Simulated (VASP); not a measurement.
Calculation: r2SCAN meta-GGA with spin-orbit coupling, VASP's PBE PAW potentials (set 64) (plane waves; VASP).

VASP ran on this input: a hypothetical antifluorite form of H2Se, with hydrogen on the tetrahedral sites, not the molecular solid.

### INCAR
```
PREC  =  Accurate
ALGO  =  Normal
ISMEAR  =  0
EDIFF  =  1E-6   ! SCF stop (eV)
LMAXMIX  =  4
LMIXTAU  =  .True.
LCHARG  =  .False.
LSORBIT  =  .True.
GGA_COMPAT  =  .False.
MAGMOM  =  9*0
SIGMA  =  0.05
METAGGA  =  R2SCAN
LASPH  =  .True.   ! aspherical one-centre terms
LREAL  =  .False.   ! projection in real space or not
SYSTEM  =  H2Se
ENCUT  =  400   ! plane-wave cut-off (eV)
NELM  =  100
LWAVE  =  .False.
```

File POSCAR:
```
H2Se
1
   -0.0000000000     2.4310788960     2.4310788960
    2.4310788960    -0.0000000000     2.4310788960
    2.4310788960     2.4310788960    -0.0000000000
Se H
1 2
Direct
  1.0000000000   1.0000000000   0.0000000000
  0.2500000000   0.2500000000   0.2500000000
  0.7500000000   0.7500000000   0.7500000000
```

**KPOINTS_OPT**
```
k-points along high-symmetry lines
8
Line-mode
Reciprocal
  0.000000   0.000000   0.000000 ! GAMMA
  0.500000   0.000000   0.500000 ! X

  0.500000   0.000000   0.500000 ! X
  0.625000   0.250000   0.625000 ! U

  0.375000   0.375000   0.750000 ! K
  0.000000   0.000000   0.000000 ! GAMMA

  0.000000   0.000000   0.000000 ! GAMMA
  0.500000   0.500000   0.500000 ! L

  0.500000   0.500000   0.500000 ! L
  0.500000   0.250000   0.750000 ! W

  0.500000   0.250000   0.750000 ! W
  0.500000   0.000000   0.500000 ! X
```

File KPOINTS:
```
Automatic mesh
0
gamma
 10 10 10
0 0 0
```

POTCAR, in this order: Se H (PBE.64 set). Program: vasp_ncl.

### Question
Estimate the energy per atom (σ→0), band gap (over mesh and band path).

### Answer

```
Quantity                                                               Value
----------------------------------  ----------------------------------------
energy per atom (σ→0)                                         -6.214 eV/atom
band gap (over mesh and band path)  none (metal, semimetal or under 0.01 eV)
```

### OSZICAR
```
...
DAV:  13    -0.186426790484E+02   -0.15275E-02   -0.13849E-03  1592   0.404E-01    0.131E-02
DAV:  14    -0.186428023831E+02   -0.12333E-03   -0.12897E-04  1792   0.115E-01    0.648E-03
DAV:  15    -0.186428281590E+02   -0.25776E-04   -0.81918E-06  1712   0.349E-02    0.424E-03
DAV:  16    -0.186428303796E+02   -0.22206E-05   -0.80843E-07  1488   0.952E-03    0.127E-03
DAV:  17    -0.186428311846E+02   -0.80507E-06   -0.36400E-07   904   0.632E-03
   1 F= -.18642831E+02 E0= -.18642598E+02  d E =-.465782E-03  mag=     0.0000     0.0000    -0.0000
       N       E                     dE             ncg
       N       E                     dE             ncg
```

The structure comes from a measured H2Se entry (Fm-3m) of the Crystallography Open Database, whose conditions weren't checked. It was relaxed first, which changed the volume by -47 %. Real H2Se crystals at ambient pressure consist of H2Se molecules, which this cell lacks, so its energy and its missing gap don't describe them.
